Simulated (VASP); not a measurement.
# ThAs (Cmcm) in VASP: a series of runs

Runs on ThAs. Level: PBE. Tasks: single point, relaxation of shape and atoms at fixed volume.

Program: VASP 6.6.1. These are calculated values, not measurements. Logs are shortened: lines on timing, memory, paths and dates and some standing lists are left out, and cuts for length are marked.

## (1) The crystal as given

Symmetry: Cmcm, No. 63, orthorhombic system. The conventional cell has a = 4.288 Å, b = 11.332 Å, c = 4.225 Å, α = 90.00°, β = 90.00°, γ = 90.00°. Th (site symmetry m2m) is surrounded by 7 As at 3.15 to 3.29 Å. As (site symmetry m2m) has 2 As at 2.56 Å as nearest neighbours.

The cell comes from a database or a generator and needn't be the stable form of this composition.

## (2) Single point, PBE

INCAR

```
SYSTEM = ThAs
PREC = Accurate
ENCUT = 520
EDIFF = 1E-6
ISMEAR = 0
SIGMA = 0.05
LREAL = .FALSE.
LASPH = .TRUE.
NELM = 100
ALGO = Normal
ISIF = 2
LWAVE = .FALSE.
LCHARG = .FALSE.
GGA = PE
NBANDS = 25
```

KPOINTS

```
Automatic mesh
0
G
  6 6 4
  0 0 0
```

POSCAR

```
ThAs
1.0
    2.1440641871     -5.6657662858      0.0000000000
    2.1440641871      5.6657662858      0.0000000000
    0.0000000000      0.0000000000      4.2253513958
Th As
2 2
Direct
    0.8547500000      0.1452500000      0.2500000000
    0.1452500000      0.8547500000      0.7500000000
    0.5640000000      0.4360000000      0.2500000000
    0.4360000000      0.5640000000      0.7500000000
```

Potentials or basis: VASP PAW PBE potentials, release 64 (Th, As).

The run is started by

```sh
$ cat potpaw_PBE.64/Th/POTCAR potpaw_PBE.64/As/POTCAR > POTCAR
$ mpirun -np 1 vasp_std > vasp.out
```

OUTCAR:

```text
SYSTEM = ThAs
   PREC = Accurate
   ENCUT = 520
   EDIFF = 1E-6
   ISMEAR = 0
   LREAL = .FALSE.
   LASPH = .TRUE.
   NELM = 100
   ISIF = 2
   GGA = PE

 ion  position               nearest neighbor table
   1  0.855  0.145  0.250-   4 3.15   4 3.15   4 3.15   4 3.15   3 3.20   3 3.20   3 3.29
   2  0.145  0.855  0.750-   3 3.15   3 3.15   3 3.15   3 3.15   4 3.20   4 3.20   4 3.29
   3  0.564  0.436  0.250-   4 2.56   4 2.56   2 3.15   2 3.15   2 3.15   2 3.15   1 3.20   1 3.20
                             1 3.29
   4  0.436  0.564  0.750-   3 2.56   3 2.56   1 3.15   1 3.15   1 3.15   1 3.15   2 3.20   2 3.20
                             2 3.29

  LATTYP: Found a base centered orthorhombic cell.
 ALAT       =     4.2881283742
 B/A-ratio  =     2.6425357598
 C/A-ratio  =     0.9853602847

  Lattice vectors:

 A1 = (   2.1440641871,  -5.6657662858,   0.0000000000)
 A2 = (   2.1440641871,   5.6657662858,   0.0000000000)
 A3 = (   0.0000000000,   0.0000000000,   4.2253513958)

Analysis of symmetry for initial positions (statically):
=====================================================================
 Subroutine PRICEL returns:
 Original cell was already a primitive cell.

 Routine SETGRP: Setting up the symmetry group for a
 base centered orthorhombic supercell.

 Subroutine GETGRP returns: Found  8 space group operations
 (whereof  4 operations were pure point group operations)
 out of a pool of  8 trial point group operations.

The static configuration has the point symmetry C_2h.
 The point group associated with its full space group is D_2h.

Analysis of symmetry for dynamics (positions and initial velocities):
=====================================================================
 Subroutine PRICEL returns:
 Original cell was already a primitive cell.

 Routine SETGRP: Setting up the symmetry group for a
 base centered orthorhombic supercell.

 Subroutine GETGRP returns: Found  8 space group operations
 (whereof  4 operations were pure point group operations)
 out of a pool of  8 trial point group operations.

The dynamic configuration has the point symmetry C_2h.
 The point group associated with its full space group is D_2h.

 Subroutine INISYM returns: Found  8 space group operations
 (whereof  4 operations are pure point group operations),
 and found     1 'primitive' translations

----------------------------------------------------------------------------------------

                                     Primitive cell

  volume of cell :     102.6572

  direct lattice vectors                    reciprocal lattice vectors
     2.144064187 -5.665766286  0.000000000     0.233201974 -0.088249316  0.000000000
     2.144064187  5.665766286  0.000000000     0.233201974  0.088249316  0.000000000
     0.000000000  0.000000000  4.225351396     0.000000000  0.000000000  0.236666707

  length of vectors
     6.057880722  6.057880722  4.225351396     0.249341337  0.249341337  0.236666707

  position of ions in fractional coordinates (direct lattice)
     0.854750000  0.145250000  0.250000000
     0.145250000  0.854750000  0.750000000
     0.564000000  0.436000000  0.250000000
     0.436000000  0.564000000  0.750000000

  ion indices of the primitive-cell ions
   primitive index   ion index
                 1           1
                 2           2
                 3           3
                 4           4

----------------------------------------------------------------------------------------

 KPOINTS: Automatic mesh

Automatic generation of k-mesh.
 Grid dimensions read from file:
 generate k-points for:    6    6    4

 Generating k-lattice:

  Cartesian coordinates                     Fractional coordinates (reciprocal lattice)
     0.038866996 -0.014708219  0.000000000     0.166666667  0.000000000  0.000000000
     0.038866996  0.014708219  0.000000000     0.000000000  0.166666667  0.000000000
     0.000000000  0.000000000  0.059166677     0.000000000  0.000000000  0.250000000

  Length of vectors
     0.041556889  0.041556889  0.059166677

  Shift w.r.t. Gamma in fractional coordinates (k-lattice)
     0.000000000  0.000000000  0.000000000

 Subroutine IBZKPT returns following result:
 ===========================================

 Found     39 irreducible k-points:

 Following reciprocal coordinates:
            Coordinates               Weight
  0.000000  0.000000  0.000000      1.000000
  0.166667 -0.000000  0.000000      4.000000
  0.333333  0.000000  0.000000      4.000000
  0.500000  0.000000  0.000000      2.000000
  0.166667  0.166667  0.000000      2.000000
  0.333333  0.166667  0.000000      4.000000
[... 16 lines left out ...]
  0.333333  0.333333  0.250000      4.000000
  0.500000  0.333333  0.250000      8.000000
 [... further k-points ...]
   k-points           NKPTS =     39   k-points in BZ     NKDIM =     39   number of bands    NBANDS=     25
   number of dos      NEDOS =    301   number of ions     NIONS =      4
   total plane-waves  NPLWV =  73728
   dimension x,y,z NGX =    48 NGY =   48 NGZ =   32
   dimension x,y,z NGXF=    96 NGYF=   96 NGZF=   64
   ions per type =               2   2
   NGX,Y,Z   is equivalent  to a cutoff of  13.17, 13.17, 12.59 a.u.
   NGXF,Y,Z  is equivalent  to a cutoff of  26.35, 26.35, 25.18 a.u.
 SYSTEM =  ThAs
   PREC   = accura    normal or accurate (medium, high low for compatibility)
   ISTART =      0    job   : 0-new  1-cont  2-samecut
   ICHARG =      2    charge: 1-file 2-atom 10-const
   ISPIN  =      1    spin polarized calculation?
   LNONCOLLINEAR =      F non collinear calculations
   LSORBIT =      F    spin-orbit coupling
   LASPH  =      T    aspherical Exc in radial PAW
   ENCUT  =  520.0 eV  38.22 Ry    6.18 a.u.  11.26 11.26  7.86*2*pi/ulx,y,z
   NELM   =    100;   NELMIN=  2; NELMDL= -5     # of ELM steps
   EDIFF  = 0.1E-05   stopping-criterion for ELM
   LREAL  =      F    real-space projection
   EDIFFG = 0.1E-04   stopping-criterion for IOM
   NSW    =      0    number of steps for IOM
   IBRION =     -1    ionic relax: 0-MD 1-quasi-New 2-CG
   NFREE  =      0    steps in history (QN), initial steepest desc. (CG)
   ISIF   =      2    stress and relaxation
   ISYM   =      2    0-nonsym 1-usesym 2-fastsym
   POTIM  = 0.5000    time-step for ionic-motion
   TEBEG  =    0.0;   TEEND  =   0.0 temperature during run
   PSTRESS=    0.0 pullay stress
   NELECT =      34.0000    total number of electrons
   NUPDOWN=      -1.0000    fix difference up-down
   EMIN   =  10.00;   EMAX   =-10.00  energy-range for DOS
   EFERMI =   0.00;   METHOD = LEGACY
   ISMEAR =     0;   SIGMA  =   0.05  broadening in eV -4-tet -1-fermi 0-gaus
   EFERMI_NEDOS =   21; number of points for ismear=-14 and -15
   IALGO  =     38    algorithm
   IMIX   =      4    mixing-type and parameters
     AMIX     =   0.40;   BMIX     =  1.00
     AMIX_MAG =   1.60;   BMIX_MAG =  1.00
  volume/ion in A,a.u.               =      25.66       173.19
  Fermi-wavevector in a.u.,A,eV,Ry     =   1.132673  2.140442 17.455582  1.282949
  Thomas-Fermi vector in A             =   2.269375
   LORBIT       =      0    0 simple, 1 ext, 2 COOP (PROOUT), +10 PAW based schemes
   GGA     = PE    functional components
   LHFCALC =     F    Hartree Fock is set to
   AEXX    =    0.0000 exact exchange contribution
   IVDW    =     0    specifies the selected vdW correction
   LEPSILON=     F    determine dielectric tensor
   LRPA    =     F    only Hartree local field effects (RPA)
 non-spin polarized calculation
 Gauss-broadening in eV      SIGMA  =   0.05
  energy-cutoff  :      520.00
  volume of cell :      102.66
 maximum number of plane-waves:      2780
 NGX is ok and might be reduce to    48
   NGX = 23   NGY = 23   NGZ = 15

 number of electron      33.9999996 magnetization

 Free energy of the ion-electron system (eV)
  ---------------------------------------------------
  ext. energy  EPLUGINS =         0.00000000
  ---------------------------------------------------
  free energy    TOTEN  =       -27.27549425 eV

  energy without entropy =      -27.26906483  energy(sigma->0) =      -27.27227954

 E-fermi :   7.5146     XC(G=0): -10.7678

 val. band max:        7.5086762559   @ k =   0.1667  -0.0000   0.0000
 cond. band min:       7.5155183353   @ k =   0.5000   0.1667   0.2500
 fundamental gap:      0.0068420794
 Fermi energy:         7.5146085317

 k-point     1 :       0.0000    0.0000    0.0000
  band No.  band energies     occupation
      1     -32.4045      2.00000
      2     -32.3151      2.00000
      3     -10.8757      2.00000
      4     -10.3774      2.00000
      5     -10.3085      2.00000
      6     -10.0935      2.00000
[... 17 lines left out ...]
     24       8.9034      0.00000
     25       9.0474      0.00000

 k-point     2 :       0.1667   -0.0000    0.0000
  band No.  band energies     occupation
      1     -32.3970      2.00000
      2     -32.3186      2.00000
      3     -10.8258      2.00000
      4     -10.4539      2.00000
      5     -10.3378      2.00000
      6     -10.2460      2.00000
[... 17 lines left out ...]
     24       9.1121      0.00000
     25       9.2657      0.00000

 k-point     3 :       0.3333    0.0000    0.0000
  band No.  band energies     occupation
      1     -32.3788      2.00000
      2     -32.3289      2.00000
      3     -10.7896      2.00000
      4     -10.7689      2.00000
      5     -10.3218      2.00000
      6     -10.2417      2.00000
[... 17 lines left out ...]
     24       9.2631      0.00000
     25       9.5831      0.00000

 k-point     4 :       0.5000    0.0000    0.0000
  band No.  band energies     occupation
      1     -32.3648      2.00000
      2     -32.3389      2.00000
      3     -10.9227      2.00000
      4     -10.8156      2.00000
      5     -10.2456      2.00000
      6     -10.1688      2.00000
[... 17 lines left out ...]
     24       9.2752      0.00000
     25       9.4294      0.00000
[... 477 lines left out ...]
 k-point    22 :      -0.1667    0.1667    0.2500
  band No.  band energies     occupation
      1     -32.3834      2.00000
      2     -32.3270      2.00000
      3     -10.8040      2.00000
      4     -10.4375      2.00000
      5     -10.3432      2.00000
      6     -10.2780      2.00000
[... 17 lines left out ...]
     24       9.4129      0.00000
     25       9.6443      0.00000

 k-point    23 :       0.3333    0.3333    0.2500
  band No.  band energies     occupation
      1     -32.3511      2.00000
      2     -32.3473      2.00000
      3     -10.8321      2.00000
      4     -10.6536      2.00000
      5     -10.5569      2.00000
      6     -10.1753      2.00000
[... 17 lines left out ...]
     24       9.4934      0.00000
     25       9.6289      0.00000

 k-point    24 :       0.5000    0.3333    0.2500
  band No.  band energies     occupation
      1     -32.3653      2.00000
      2     -32.3411      2.00000
      3     -10.8316      2.00000
      4     -10.6476      2.00000
      5     -10.4560      2.00000
      6     -10.0997      2.00000
[... 17 lines left out ...]
     24       9.5493      0.00000
     25       9.6924      0.00000

 [... further k-points ...]
[... 5 lines left out ...]
  --------------------------------------------------------------------------------------
  -------------------------------------------------------------------------------------
  Total       -3.8247003     -2.4041711      6.4658087      0.0000000      0.0000000      0.0000000
  in kB      -59.6923573    -37.5220614    100.9123147      0.0000000      0.0000000      0.0000000
  external PRESSURE =       1.2326320 kB  Pullay stress =       0.0000000 kB

 VOLUME and BASIS-vectors are now :
 -----------------------------------------------------------------------------
  energy-cutoff  :      520.00
  volume of cell :      102.66
      direct lattice vectors                 reciprocal lattice vectors
     2.144064187 -5.665766286  0.000000000     0.233201974 -0.088249316  0.000000000
     2.144064187  5.665766286  0.000000000     0.233201974  0.088249316  0.000000000
     0.000000000  0.000000000  4.225351396     0.000000000  0.000000000  0.236666707

 POSITION                                       TOTAL-FORCE (eV/Angst)
 -----------------------------------------------------------------------------------
      2.14406     -4.01986      1.05634         0.000000     -0.429916     -0.000000
      2.14406      4.01986      3.16901         0.000000      0.429916      0.000000
      2.14406     -0.72522      1.05634         0.000000     -1.969954      0.000000
      2.14406      0.72522      3.16901         0.000000      1.969954      0.000000
 -----------------------------------------------------------------------------------
    total drift:                               -0.000000     -0.000000     -0.000000

  FREE ENERGIE OF THE ION-ELECTRON SYSTEM (eV)
  ---------------------------------------------------
  free  energy   TOTEN  =       -27.2754942485 eV

  energy  without entropy=      -27.2690648310  energy(sigma->0) =      -27.27227954
```

Run time: 1.9 min. Hardware: 1 thread of Intel Xeon Platinum 8259CL at 2.50GHz (Skylake/Cascade Lake), shared host; peak memory 0.32 GiB.

Results:

| Item | Value |
| --- | --- |
| Free energy | -27.2755 eV |
| Pressure | 0.1 GPa |
| Largest force | 1.970 eV/Å |
| Band gap on the k mesh | none (metal or under the smearing width) |

Forces on the atoms (eV/Å):
```
Th   0.000 -0.430  0.000
Th   0.000  0.430  0.000
As   0.000 -1.970  0.000
As   0.000  1.970  0.000
```

Stress tensor (GPa, compression positive):
```
-5.97  0.00  0.00
 0.00 -3.75  0.00
 0.00  0.00 10.09
```

Caveat: the k mesh is coarse (spacing up to 0.37 Å⁻¹), so the values aren't converged; spin-orbit coupling is left out, which moves the levels of the heavy elements; forces of over 1 eV/Å show positions far from the minimum, so gaps and moduli don't describe the material at rest.

(Part 1 of 2 ends here.)
